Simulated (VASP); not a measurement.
# PW (F-43m) in VASP: further runs, part 2 of 3

VASP 6.6.1. The steps go on from the part before.

### 4 Single point, PBE (19.93 Å³/atom)

This run uses another cell than the first one, of 19.93 Å³/atom.

Input file INCAR:

```
SYSTEM = PW
ALGO = Normal
EDIFF = 1E-6
ENCUT = 500
GGA = PE
GGA_COMPAT = .FALSE.
ISIF = 2
ISMEAR = 0
LASPH = .TRUE.
LCHARG = .FALSE.
LREAL = .FALSE.
LWAVE = .FALSE.
NBANDS = 16
NELM = 120
PREC = Accurate
SIGMA = 0.05
```

Input file KPOINTS:

```
k-points
0
G
  12 12 12
  0 0 0
```

Input file POSCAR:

```
PW
1.0
    0.0000000000      2.7110543390      2.7110543390
    2.7110543390      0.0000000000      2.7110543390
    2.7110543390      2.7110543390      0.0000000000
W P
1 1
Direct
    0.0000000000      0.0000000000      0.0000000000
    0.2500000000      0.2500000000      0.2500000000
```

Potentials or basis: VASP PAW PBE potentials, release 64 (W_sv, P).

Started as:

```
> cat potpaw_PBE.64/W_sv/POTCAR potpaw_PBE.64/P/POTCAR > POTCAR
> mpirun -np 1 vasp_std > vasp.out
```

OUTCAR:

```text
SYSTEM = PW
   EDIFF = 1E-6
   ENCUT = 500
   GGA = PE
   ISIF = 2
   ISMEAR = 0
   LASPH = .TRUE.
   LREAL = .FALSE.
   NELM = 120
   PREC = Accurate

 ion  position               nearest neighbor table
   1  0.000  0.000  0.000-   2 2.35   2 2.35   2 2.35   2 2.35
   2  0.250  0.250  0.250-   1 2.35   1 2.35   1 2.35   1 2.35

  LATTYP: Found a face centered cubic cell.
 ALAT       =     5.4221086780

  Lattice vectors:

 A1 = (   0.0000000000,   2.7110543390,   2.7110543390)
 A2 = (   2.7110543390,   0.0000000000,   2.7110543390)
 A3 = (   2.7110543390,   2.7110543390,   0.0000000000)

Analysis of symmetry for initial positions (statically):
=====================================================================
 Subroutine PRICEL returns:
 Original cell was already a primitive cell.

 Routine SETGRP: Setting up the symmetry group for a
 face centered cubic supercell.

 Subroutine GETGRP returns: Found 24 space group operations
 (whereof 24 operations were pure point group operations)
 out of a pool of 48 trial point group operations.

The static configuration has the point symmetry T_d .

Analysis of symmetry for dynamics (positions and initial velocities):
=====================================================================
 Subroutine PRICEL returns:
 Original cell was already a primitive cell.

 Routine SETGRP: Setting up the symmetry group for a
 face centered cubic supercell.

 Subroutine GETGRP returns: Found 24 space group operations
 (whereof 24 operations were pure point group operations)
 out of a pool of 48 trial point group operations.

The dynamic configuration has the point symmetry T_d .

 Subroutine INISYM returns: Found 24 space group operations
 (whereof 24 operations are pure point group operations),
 and found     1 'primitive' translations

----------------------------------------------------------------------------------------

                                     Primitive cell

  volume of cell :      39.8515

  direct lattice vectors                    reciprocal lattice vectors
     0.000000000  2.711054339  2.711054339    -0.184430092  0.184430092  0.184430092
     2.711054339  0.000000000  2.711054339     0.184430092 -0.184430092  0.184430092
     2.711054339  2.711054339  0.000000000     0.184430092  0.184430092 -0.184430092

  length of vectors
     3.834009815  3.834009815  3.834009815     0.319442289  0.319442289  0.319442289

  position of ions in fractional coordinates (direct lattice)
     0.000000000  0.000000000  0.000000000
     0.250000000  0.250000000  0.250000000

  ion indices of the primitive-cell ions
   primitive index   ion index
                 1           1
                 2           2

----------------------------------------------------------------------------------------

 KPOINTS: k-points

Automatic generation of k-mesh.
 Grid dimensions read from file:
 generate k-points for:   12   12   12

 Generating k-lattice:

  Cartesian coordinates                     Fractional coordinates (reciprocal lattice)
    -0.015369174  0.015369174  0.015369174     0.083333333  0.000000000  0.000000000
     0.015369174 -0.015369174  0.015369174     0.000000000  0.083333333  0.000000000
     0.015369174  0.015369174 -0.015369174     0.000000000  0.000000000  0.083333333

  Length of vectors
     0.026620191  0.026620191  0.026620191

  Shift w.r.t. Gamma in fractional coordinates (k-lattice)
     0.000000000  0.000000000  0.000000000

 Subroutine IBZKPT returns following result:
 ===========================================

 Found     72 irreducible k-points:

 Following reciprocal coordinates:
            Coordinates               Weight
  0.000000  0.000000  0.000000      1.000000
  0.083333  0.000000  0.000000      8.000000
  0.166667  0.000000  0.000000      8.000000
  0.250000  0.000000  0.000000      8.000000
  0.333333  0.000000  0.000000      8.000000
  0.416667  0.000000  0.000000      8.000000
[... 16 lines left out ...]
  0.500000  0.166667  0.000000     24.000000
 -0.416667  0.166667  0.000000     24.000000
 [... further k-points ...]
   k-points           NKPTS =     72   k-points in BZ     NKDIM =     72   number of bands    NBANDS=     16
   number of dos      NEDOS =    301   number of ions     NIONS =      2
   total plane-waves  NPLWV =  21952
   dimension x,y,z NGX =    28 NGY =   28 NGZ =   28
   dimension x,y,z NGXF=    56 NGYF=   56 NGZF=   56
   ions per type =               1   1
   NGX,Y,Z   is equivalent  to a cutoff of  12.14, 12.14, 12.14 a.u.
   NGXF,Y,Z  is equivalent  to a cutoff of  24.28, 24.28, 24.28 a.u.
 SYSTEM =  PW
   PREC   = accura    normal or accurate (medium, high low for compatibility)
   ISTART =      0    job   : 0-new  1-cont  2-samecut
   ICHARG =      2    charge: 1-file 2-atom 10-const
   ISPIN  =      1    spin polarized calculation?
   LNONCOLLINEAR =      F non collinear calculations
   LSORBIT =      F    spin-orbit coupling
   LASPH  =      T    aspherical Exc in radial PAW
   ENCUT  =  500.0 eV  36.75 Ry    6.06 a.u.   6.99  6.99  6.99*2*pi/ulx,y,z
   NELM   =    120;   NELMIN=  2; NELMDL= -5     # of ELM steps
   EDIFF  = 0.1E-05   stopping-criterion for ELM
   LREAL  =      F    real-space projection
   EDIFFG = 0.1E-04   stopping-criterion for IOM
   NSW    =      0    number of steps for IOM
   IBRION =     -1    ionic relax: 0-MD 1-quasi-New 2-CG
   NFREE  =      0    steps in history (QN), initial steepest desc. (CG)
   ISIF   =      2    stress and relaxation
   ISYM   =      2    0-nonsym 1-usesym 2-fastsym
   POTIM  = 0.5000    time-step for ionic-motion
   TEBEG  =    0.0;   TEEND  =   0.0 temperature during run
   PSTRESS=    0.0 pullay stress
   NELECT =      19.0000    total number of electrons
   NUPDOWN=      -1.0000    fix difference up-down
   EMIN   =  10.00;   EMAX   =-10.00  energy-range for DOS
   EFERMI =   0.00;   METHOD = LEGACY
   ISMEAR =     0;   SIGMA  =   0.05  broadening in eV -4-tet -1-fermi 0-gaus
   EFERMI_NEDOS =   21; number of points for ismear=-14 and -15
   IALGO  =     38    algorithm
   IMIX   =      4    mixing-type and parameters
     AMIX     =   0.40;   BMIX     =  1.00
     AMIX_MAG =   1.60;   BMIX_MAG =  1.00
  volume/ion in A,a.u.               =      19.93       134.47
  Fermi-wavevector in a.u.,A,eV,Ry     =   1.278923  2.416814 22.254296  1.635645
  Thomas-Fermi vector in A             =   2.411438
   LORBIT       =      0    0 simple, 1 ext, 2 COOP (PROOUT), +10 PAW based schemes
   GGA     = PE    functional components
   LHFCALC =     F    Hartree Fock is set to
   AEXX    =    0.0000 exact exchange contribution
   IVDW    =     0    specifies the selected vdW correction
   LEPSILON=     F    determine dielectric tensor
   LRPA    =     F    only Hartree local field effects (RPA)
 non-spin polarized calculation
 Gauss-broadening in eV      SIGMA  =   0.05
  energy-cutoff  :      500.00
  volume of cell :       39.85
 maximum number of plane-waves:      1036
   NGX = 13   NGY = 13   NGZ = 13

 number of electron      19.0000003 magnetization

 Free energy of the ion-electron system (eV)
  ---------------------------------------------------
  ext. energy  EPLUGINS =         0.00000000
  ---------------------------------------------------
  free energy    TOTEN  =       -17.17406800 eV

  energy without entropy =      -17.17035414  energy(sigma->0) =      -17.17221107

 E-fermi :   6.7986     XC(G=0): -10.8282

 val. band max:        6.7966779839   @ k =  -0.4167   0.2500   0.0833
 cond. band min:       6.8121376643   @ k =   0.3333   0.1667   0.0833
 fundamental gap:      0.0154596804
 Fermi energy:         6.7985814770

 k-point     1 :       0.0000    0.0000    0.0000
  band No.  band energies     occupation
      1     -67.1205      2.00000
      2     -31.3700      2.00000
      3     -31.3700      2.00000
      4     -31.3700      2.00000
      5      -5.4763      2.00000
      6       2.6091      2.00000
[... 8 lines left out ...]
     15      15.3561      0.00000
     16      15.3561      0.00000
[... 419 lines left out ...]
 k-point    24 :      -0.4167    0.1667    0.0000
  band No.  band energies     occupation
      1     -67.1189      2.00000
      2     -31.4270      2.00000
      3     -31.3903      2.00000
      4     -31.3818      2.00000
      5      -3.8958      2.00000
      6       1.8726      2.00000
[... 8 lines left out ...]
     15      15.9726      0.00000
     16      16.7692      0.00000

 [... further k-points ...]

------------------------ aborting loop because EDIFF is reached ----------------------------------------

  FORCE on cell =-STRESS in cart. coord.  units (eV):
  Direction    XX          YY          ZZ          XY          YZ          ZX
  --------------------------------------------------------------------------------------
  -------------------------------------------------------------------------------------
  Total        0.0043603      0.0043603      0.0043603      0.0000000     -0.0000000      0.0000000
  in kB        0.1753021      0.1753021      0.1753021      0.0000000     -0.0000000      0.0000000
  external PRESSURE =       0.1753021 kB  Pullay stress =       0.0000000 kB

 VOLUME and BASIS-vectors are now :
 -----------------------------------------------------------------------------
  energy-cutoff  :      500.00
  volume of cell :       39.85
      direct lattice vectors                 reciprocal lattice vectors
     0.000000000  2.711054339  2.711054339    -0.184430092  0.184430092  0.184430092
     2.711054339  0.000000000  2.711054339     0.184430092 -0.184430092  0.184430092
     2.711054339  2.711054339  0.000000000     0.184430092  0.184430092 -0.184430092

 POSITION                                       TOTAL-FORCE (eV/Angst)
 -----------------------------------------------------------------------------------
      0.00000      0.00000      0.00000        -0.000000      0.000000      0.000000
      1.35553      1.35553      1.35553         0.000000     -0.000000     -0.000000
 -----------------------------------------------------------------------------------
    total drift:                               -0.000000     -0.000000     -0.000000

  FREE ENERGIE OF THE ION-ELECTRON SYSTEM (eV)
  ---------------------------------------------------
  free  energy   TOTEN  =       -17.1740679967 eV

  energy  without entropy=      -17.1703541435  energy(sigma->0) =      -17.17221107
```

Wall time 28 s (1 thread of Intel Xeon 8481C, shared host); peak memory 0.19 GiB.

Results:

| Property | Result |
| --- | --- |
| Free energy | -17.1741 eV |
| Pressure | 0.0 GPa |
| Band gap on the k mesh | zero (an odd number of electrons rules out a gap without spin polarisation) |

Levels at points of the mesh, in eV from the Fermi level:
```csv
k point,band 6,band 7,band 8,band 9,band 10,band 11,band 12,band 13,band 14,band 15
"(0.00, 0.00, 0.00)",-4.19,-4.19,-4.19,-0.34,-0.34,3.06,6.14,6.14,6.14,8.56
"(0.50, 0.00, 0.00)",-5.11,-3.72,-3.72,0.21,0.21,0.26,3.51,3.51,4.84,10.32
"(0.50, 0.50, 0.00)",-5.85,-2.50,-2.50,-1.61,0.04,0.91,1.46,1.46,8.63,8.77
```

Caveat: spin-orbit coupling is left out, which moves the levels of the heavy elements; an odd number of electrons without spin polarisation forces a metal; a magnetic or distorted state may lie lower.

(Part 2 of 3 ends here.)

The gap in the log of VASP goes by the Fermi energy; the results here count the filled bands.